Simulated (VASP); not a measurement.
All values below come from PBE GGA, VASP's PBE PAW potentials (set 64) (plane waves; VASP).

VASP input:

**INCAR**
```
SYSTEM = CuSi2
PREC = Accurate
ENCUT = 300
EDIFF = 1E-8
NELM = 100
ALGO = Normal
LREAL = .FALSE.
LASPH = .TRUE.
ISMEAR = -1
SIGMA = 0.136
GGA = PE
LMAXMIX = 4
LWAVE = .FALSE.
LCHARG = .FALSE.
ISIF = 2
LEPSILON = .TRUE.
IBRION = 8
NSW = 1
```

KPOINTS:
```
K-points
0
gamma
  5 5 5
```

### POSCAR
```
CuSi2
1
    0.0000000000     3.9487590000     4.0841240000
    2.2927070000     0.0000000000     4.0841240000
    2.2927070000     3.9487590000     0.0000000000
Si Cu
4 2
Direct
  0.6635000000   0.3365000000   0.6635000000
  0.3365000000   0.6635000000   0.3365000000
  0.5865000000   0.9135000000   0.5865000000
  0.9135000000   0.5865000000   0.9135000000
  0.0000000000   0.0000000000   0.0000000000
  0.2500000000   0.2500000000   0.2500000000
```

POTCAR, in this order: Si Cu (PBE.64 set). Program: vasp_std.

Output

File OUTCAR:
```
 ion  position               nearest neighbor table
   1  0.663  0.337  0.663-   3 2.42   3 2.42   6 2.44   6 2.44   2 2.58   5 2.63   5 2.63   5 2.66
                             2 2.67   2 2.67   4 3.06   4 3.06   4 3.06   4 3.06
   2  0.337  0.663  0.337-   4 2.42   4 2.42   6 2.44   6 2.44   1 2.58   5 2.63   5 2.63   5 2.66
                             1 2.67   1 2.67   3 3.06   3 3.06   3 3.06   3 3.06
   3  0.587  0.913  0.587-   1 2.42   1 2.42   5 2.44   5 2.44   4 2.58   6 2.63   6 2.63   6 2.66
                             4 2.67   4 2.67   2 3.06   2 3.06   2 3.06   2 3.06
   4  0.913  0.587  0.913-   2 2.42   2 2.42   5 2.44   5 2.44   3 2.58   6 2.63   6 2.63   6 2.66
                             3 2.67   3 2.67   1 3.06   1 3.06   1 3.06   1 3.06
   5  0.000  0.000  0.000-   3 2.44   4 2.44   3 2.44   4 2.44   1 2.63   1 2.63   2 2.63   2 2.63
                             2 2.66   1 2.66
   6  0.250  0.250  0.250-   2 2.44   1 2.44   2 2.44   1 2.44   3 2.63   4 2.63   3 2.63   4 2.63
                             4 2.66   3 2.66
  LATTYP: Found a face centered orthorhombic cell.
 ALAT       =     4.5854140000
 B/A-ratio  =     1.7223129689
 C/A-ratio  =     1.7813545298
 Subroutine PRICEL returns:
 Original cell was already a primitive cell.
 Subroutine GETGRP returns: Found  8 space group operations
The static configuration has the point symmetry D_2 .
 The point group associated with its full space group is D_2h.
The dynamic configuration has the point symmetry D_2 .
 Subroutine INISYM returns: Found  8 space group operations
 Subroutine IBZKPT returns following result:
...
```

**OSZICAR**
```
...
RMM:   3    -0.203407319963E-01   -0.38123E-03   -0.11737E-03  2779   0.255E-01    0.415E-02
RMM:   4    -0.204895852725E-01   -0.14885E-03   -0.23809E-04  2301   0.178E-01    0.283E-02
RMM:   5    -0.205436165317E-01   -0.54031E-04   -0.79216E-05  2272   0.107E-01    0.663E-03
RMM:   6    -0.205354775940E-01    0.81389E-05   -0.45416E-05  2783   0.387E-02    0.509E-03
RMM:   7    -0.205212380271E-01    0.14240E-04   -0.28206E-06  2600   0.177E-02    0.367E-03
RMM:   8    -0.205148894350E-01    0.63486E-05   -0.34591E-06  2827   0.104E-02    0.127E-03
RMM:   9    -0.205269990488E-01   -0.12110E-04   -0.11492E-06  2404   0.597E-03    0.526E-04
RMM:  10    -0.205274441717E-01   -0.44512E-06   -0.13412E-07  3060   0.254E-03    0.374E-04
RMM:  11    -0.205251746191E-01    0.22696E-05   -0.32419E-08  2702   0.127E-03    0.114E-04
RMM:  12    -0.205246728300E-01    0.50179E-06    0.36841E-08  3213   0.608E-04    0.131E-04
RMM:  13    -0.205254428357E-01   -0.77001E-06   -0.45923E-08  2574   0.398E-04    0.223E-05
RMM:  14    -0.205255350263E-01   -0.92191E-07   -0.32704E-08  3067   0.174E-04    0.216E-05
RMM:  15    -0.205254674343E-01    0.67592E-07    0.47953E-09  2892   0.694E-05    0.441E-06
RMM:  16    -0.205254508648E-01    0.16569E-07   -0.75075E-09  3161   0.221E-05    0.266E-06
RMM:  17    -0.205254508519E-01    0.12901E-10   -0.48319E-09  2887   0.800E-06    0.116E-06
 Linear response progress:
  Degree of freedom:   3/  6
       N       E                     dE             d eps       ncg     rms          rms(c)
RMM:   1    -0.258341462012E-01   -0.25834E-01    0.40134E-02  6203   0.163E+00
RMM:   2    -0.213422921261E-01    0.44919E-02   -0.33304E-03  3767   0.761E-01    0.914E-02
RMM:   3    -0.217313675082E-01   -0.38908E-03   -0.14004E-03  4569   0.256E-01    0.513E-02
RMM:   4    -0.219753538665E-01   -0.24399E-03   -0.32932E-04  4596   0.892E-02    0.105E-02
RMM:   5    -0.219575320623E-01    0.17822E-04   -0.24462E-05  4754   0.294E-02    0.661E-03
RMM:   6    -0.219664163494E-01   -0.88843E-05   -0.68595E-06  4177   0.165E-02    0.303E-03
RMM:   7    -0.219687373510E-01   -0.23210E-05    0.44467E-07  3867   0.120E-02    0.801E-04
RMM:   8    -0.219723950080E-01   -0.36577E-05   -0.10309E-06  4925   0.396E-03    0.545E-04
RMM:   9    -0.219725367153E-01   -0.14171E-06   -0.12369E-07  4901   0.111E-03    0.267E-04
RMM:  10    -0.219723037308E-01    0.23298E-06   -0.90155E-08  4389   0.493E-04    0.148E-04
RMM:  11    -0.219723170480E-01   -0.13317E-07   -0.90182E-09  4122   0.333E-04    0.752E-05
RMM:  12    -0.219724718184E-01   -0.15477E-06    0.61487E-09  4870   0.186E-04    0.132E-05
RMM:  13    -0.219724895267E-01   -0.17708E-07   -0.58131E-09  4937   0.560E-05    0.805E-06
RMM:  14    -0.219724675764E-01    0.21950E-07   -0.74220E-09  4934   0.208E-05    0.248E-06
RMM:  15    -0.219724765840E-01   -0.90076E-08    0.13700E-09  4961   0.923E-06    0.112E-06
 Linear response progress:
  Degree of freedom:   4/  6
       N       E                     dE             d eps       ncg     rms          rms(c)
RMM:   1    -0.247075668646E+00   -0.24708E+00   -0.12038E-01  2827   0.366E+00
RMM:   2    -0.243948540903E+00    0.31271E-02   -0.48396E-03  2206   0.993E-01    0.125E-01
RMM:   3    -0.244141132750E+00   -0.19259E-03   -0.10711E-03  2760   0.239E-01    0.804E-02
RMM:   4    -0.244614886533E+00   -0.47375E-03   -0.41932E-04  2893   0.140E-01    0.172E-02
RMM:   5    -0.244532680581E+00    0.82206E-04   -0.33045E-05  2872   0.369E-02    0.653E-03
RMM:   6    -0.244527971499E+00    0.47091E-05   -0.46876E-06  2381   0.218E-02    0.484E-03
RMM:   7    -0.244527584966E+00    0.38653E-06   -0.19222E-06  2311   0.146E-02    0.930E-04
RMM:   8    -0.244528598072E+00   -0.10131E-05   -0.14104E-06  3030   0.577E-03    0.632E-04
RMM:   9    -0.244529026271E+00   -0.42820E-06   -0.96421E-08  2909   0.172E-03    0.263E-04
RMM:  10    -0.244528971982E+00    0.54290E-07   -0.15965E-08  2786   0.696E-04    0.134E-04
RMM:  11    -0.244529124644E+00   -0.15266E-06   -0.66618E-09  2481   0.377E-04    0.147E-04
RMM:  12    -0.244529635666E+00   -0.51102E-06   -0.61557E-09  2677   0.352E-04    0.124E-05
RMM:  13    -0.244529531905E+00    0.10376E-06    0.20745E-10  3047   0.105E-04    0.119E-05
RMM:  14    -0.244529503160E+00    0.28746E-07   -0.80459E-10  3002   0.458E-05    0.394E-06
RMM:  15    -0.244529521413E+00   -0.18253E-07    0.13688E-09  2886   0.180E-05    0.279E-06
RMM:  16    -0.244529523312E+00   -0.18985E-08   -0.40098E-10  3067   0.891E-06    0.124E-06
 Linear response progress:
  Degree of freedom:   5/  6
       N       E                     dE             d eps       ncg     rms          rms(c)
RMM:   1    -0.246819237216E+00   -0.24682E+00   -0.12211E-01  2829   0.370E+00
RMM:   2    -0.243951067096E+00    0.28682E-02   -0.48477E-03  2190   0.104E+00    0.124E-01
RMM:   3    -0.244119320491E+00   -0.16825E-03   -0.11237E-03  2745   0.246E-01    0.814E-02
RMM:   4    -0.244534226749E+00   -0.41491E-03   -0.45463E-04  2886   0.146E-01    0.192E-02
RMM:   5    -0.244428855751E+00    0.10537E-03   -0.41874E-05  2871   0.428E-02    0.644E-03
RMM:   6    -0.244430807888E+00   -0.19521E-05   -0.57327E-06  2397   0.233E-02    0.475E-03
RMM:   7    -0.244436609385E+00   -0.58015E-05   -0.10288E-06  2347   0.139E-02    0.106E-03
RMM:   8    -0.244434319483E+00    0.22899E-05   -0.11064E-06  3063   0.488E-03    0.524E-04
RMM:   9    -0.244432963696E+00    0.13558E-05   -0.11745E-07  2773   0.160E-03    0.314E-04
RMM:  10    -0.244431995547E+00    0.96815E-06   -0.43955E-08  2559   0.946E-04    0.116E-04
RMM:  11    -0.244432371255E+00   -0.37571E-06    0.74768E-10  2619   0.519E-04    0.870E-05
RMM:  12    -0.244432575023E+00   -0.20377E-06   -0.24971E-09  3094   0.195E-04    0.429E-05
RMM:  13    -0.244432498353E+00    0.76670E-07    0.13746E-09  2920   0.140E-04    0.218E-05
RMM:  14    -0.244432561008E+00   -0.62655E-07    0.92815E-10  2983   0.482E-05    0.111E-05
RMM:  15    -0.244432578329E+00   -0.17321E-07    0.84013E-10  3090   0.208E-05    0.469E-06
RMM:  16    -0.244432580877E+00   -0.25478E-08    0.12324E-09  2952   0.113E-05    0.112E-06
 Linear response progress:
  Degree of freedom:   6/  6
       N       E                     dE             d eps       ncg     rms          rms(c)
RMM:   1    -0.247359400027E+00   -0.24736E+00   -0.12193E-01  2884   0.359E+00
RMM:   2    -0.243896856548E+00    0.34625E-02   -0.37577E-03  2121   0.988E-01    0.124E-01
RMM:   3    -0.244193170141E+00   -0.29631E-03   -0.11663E-03  2764   0.249E-01    0.787E-02
RMM:   4    -0.244714232915E+00   -0.52106E-03   -0.32621E-04  2880   0.120E-01    0.111E-02
RMM:   5    -0.244679826511E+00    0.34406E-04   -0.23918E-05  2952   0.272E-02    0.565E-03
RMM:   6    -0.244681564260E+00   -0.17377E-05   -0.36026E-06  2372   0.165E-02    0.380E-03
RMM:   7    -0.244683611453E+00   -0.20472E-05   -0.93788E-07  2314   0.124E-02    0.552E-04
RMM:   8    -0.244684578079E+00   -0.96663E-06   -0.78091E-07  3040   0.388E-03    0.426E-04
RMM:   9    -0.244684190148E+00    0.38793E-06   -0.62618E-08  3006   0.108E-03    0.241E-04
RMM:  10    -0.244683450815E+00    0.73933E-06   -0.41249E-09  3010   0.504E-04    0.651E-05
RMM:  11    -0.244683478387E+00   -0.27571E-07   -0.23556E-09  2448   0.251E-04    0.684E-05
RMM:  12    -0.244683423104E+00    0.55283E-07   -0.98891E-10  2700   0.115E-04    0.304E-05
RMM:  13    -0.244683344800E+00    0.78304E-07   -0.15458E-09  3053   0.647E-05    0.568E-06
RMM:  14    -0.244683316603E+00    0.28197E-07   -0.14739E-09  2629   0.317E-05    0.377E-06
RMM:  15    -0.244683314283E+00    0.23199E-08    0.68643E-11  2600   0.203E-05    0.117E-06
 Linear response finished
```

OUTCAR:
```
------------------------ aborting loop because EDIFF is reached ----------------------------------------

 HEAD OF MICROSCOPIC STATIC DIELECTRIC TENSOR (INDEPENDENT PARTICLE, excluding Hartree and local field effects)
 ------------------------------------------------------
       14338.446550     0.000000     0.000000
           0.000000  4027.750028     0.000000
           0.000000     0.000000  4606.389496
 ------------------------------------------------------

 MACROSCOPIC STATIC DIELECTRIC TENSOR (including local field effects in DFT)
 ------------------------------------------------------
       14325.021878     0.000000     0.000000
           0.000000  3994.768215     0.000000
           0.000000     0.000000  4598.376382
 ------------------------------------------------------

 PIEZOELECTRIC TENSOR (including local field effects)  for field in x, y, z        (e  Angst)
          XX          YY          ZZ          XY          YZ          ZX
  --------------------------------------------------------------------------------
  x     0.00000     0.00000     0.00000     0.00000     0.00000     0.00000
  y     0.00000     0.00000     0.00000     0.00000     0.00000     0.00000
  z     0.00000     0.00000     0.00000     0.00000     0.00000     0.00000

 PIEZOELECTRIC TENSOR (including local field effects)  for field in x, y, z        (C/m^2)
          XX          YY          ZZ          XY          YZ          ZX
  --------------------------------------------------------------------------------
  x     0.00000     0.00000     0.00000     0.00000     0.00000     0.00000
  y     0.00000     0.00000     0.00000     0.00000     0.00000     0.00000
  z     0.00000     0.00000     0.00000     0.00000     0.00000     0.00000

 BORN EFFECTIVE CHARGES (including local field effects) (in |e|, cummulative output)
 ---------------------------------------------------------------------------------
 ion    1
    1     9.95602     0.00000    11.72430
    2     0.00000     2.28808     0.00000
    3     5.85145     0.00000    -0.03447
 ion    2
    1     9.95602     0.00000   -11.72430
    2     0.00000     2.28808     0.00000
    3    -5.85145     0.00000    -0.03447
 ion    3
    1     9.95602     0.00000    11.72430
    2    -0.00000     2.28808     0.00000
    3     5.85145     0.00000    -0.03447
 ion    4
    1     9.95602     0.00000   -11.72430
    2     0.00000     2.28808     0.00000
    3    -5.85145     0.00000    -0.03447
 ion    5
    1   -19.91203     0.00000     0.00000
    2     0.00000    -4.57615     0.00000
    3     0.00000     0.00000     0.06895
 ion    6
    1   -19.91203     0.00000     0.00000
    2     0.00000    -4.57615     0.00000
    3     0.00000     0.00000     0.06895

   1 f  =   13.351297 THz    83.888670 2PiTHz  445.351316 cm-1    55.216501 meV
             X         Y         Z           dx          dy          dz
      2.292707  5.240003  4.084124     0.168223    0.000000    0.462302
      2.292707  2.657515  4.084124    -0.168223    0.000000    0.462302
      3.439061  4.631894  6.126186    -0.168223    0.000000   -0.462302
      3.439061  7.214383  6.126186     0.168223    0.000000   -0.462302
      0.000000  0.000000  0.000000     0.000000   -0.000000    0.126316
      1.146354  1.974379  2.042062     0.000000    0.000000   -0.126316

   2 f  =   12.263220 THz    77.052087 2PiTHz  409.057005 cm-1    50.716582 meV
             X         Y         Z           dx          dy          dz
      2.292707  5.240003  4.084124     0.175976   -0.000000    0.454578
      2.292707  2.657515  4.084124     0.175976   -0.000000   -0.454578
      3.439061  4.631894  6.126186    -0.175976    0.000000   -0.454578
      3.439061  7.214383  6.126186    -0.175976    0.000000    0.454578
      0.000000  0.000000  0.000000    -0.157426   -0.000000    0.000000
      1.146354  1.974379  2.042062     0.157426    0.000000   -0.000000

   3 f  =    8.847415 THz    55.589949 2PiTHz  295.118003 cm-1    36.589953 meV
             X         Y         Z           dx          dy          dz
      2.292707  5.240003  4.084124     0.340913    0.000000   -0.266826
      2.292707  2.657515  4.084124    -0.340913    0.000000   -0.266826
      3.439061  4.631894  6.126186     0.340913    0.000000   -0.266826
      3.439061  7.214383  6.126186    -0.340913    0.000000   -0.266826
      0.000000  0.000000  0.000000     0.000000   -0.000000    0.353786
      1.146354  1.974379  2.042062     0.000000   -0.000000    0.353786

   4 f  =    8.764297 THz    55.067702 2PiTHz  292.345480 cm-1    36.246204 meV
             X         Y         Z           dx          dy          dz
      2.292707  5.240003  4.084124    -0.419532    0.000000    0.104106
      2.292707  2.657515  4.084124     0.419532    0.000000    0.104106
      3.439061  4.631894  6.126186     0.419532   -0.000000   -0.104106
      3.439061  7.214383  6.126186    -0.419532   -0.000000   -0.104106
      0.000000  0.000000  0.000000    -0.000000   -0.000000    0.355402
      1.146354  1.974379  2.042062    -0.000000    0.000000   -0.355402

   5 f  =    8.594850 THz    54.003032 2PiTHz  286.693321 cm-1    35.545426 meV
             X         Y         Z           dx          dy          dz
      2.292707  5.240003  4.084124     0.000000    0.500000   -0.000000
      2.292707  2.657515  4.084124     0.000000   -0.500000    0.000000
      3.439061  4.631894  6.126186    -0.000000    0.500000    0.000000
      3.439061  7.214383  6.126186    -0.000000   -0.500000   -0.000000
      0.000000  0.000000  0.000000    -0.000000   -0.000000   -0.000000
      1.146354  1.974379  2.042062    -0.000000    0.000000    0.000000

   6 f  =    8.147901 THz    51.194773 2PiTHz  271.784731 cm-1    33.696997 meV
             X         Y         Z           dx          dy          dz
      2.292707  5.240003  4.084124    -0.256212    0.000000    0.356409
      2.292707  2.657515  4.084124    -0.256212    0.000000   -0.356409
      3.439061  4.631894  6.126186    -0.256212   -0.000000    0.356409
      3.439061  7.214383  6.126186    -0.256212    0.000000   -0.356409
      0.000000  0.000000  0.000000     0.338608   -0.000000    0.000000
      1.146354  1.974379  2.042062     0.338608   -0.000000   -0.000000
...
```
(Selected blocks of OUTCAR.)

This run gives a metal, for which the static dielectric tensor and Born charges from LEPSILON have no physical meaning: their values here are artefacts. Among the modes not shown, two optical ones are imaginary (62 and 91 cm-1), so the structure is not a minimum at these settings.

The structure was generated: CuSi2 was put into an ordered model structure, which need not be its known phase. The cell was not relaxed at this level. The k-mesh is coarse (spacing up to 0.35 per Å, 2π included), so the numbers may not be converged in it. The run is one of a series of settings (EDIFF = 1E-8, IBRION = 8, LEPSILON = .TRUE., NSW = 1 against the base run), some of them coarse on purpose. VASP warned that the highest band is occupied, so more bands are needed.
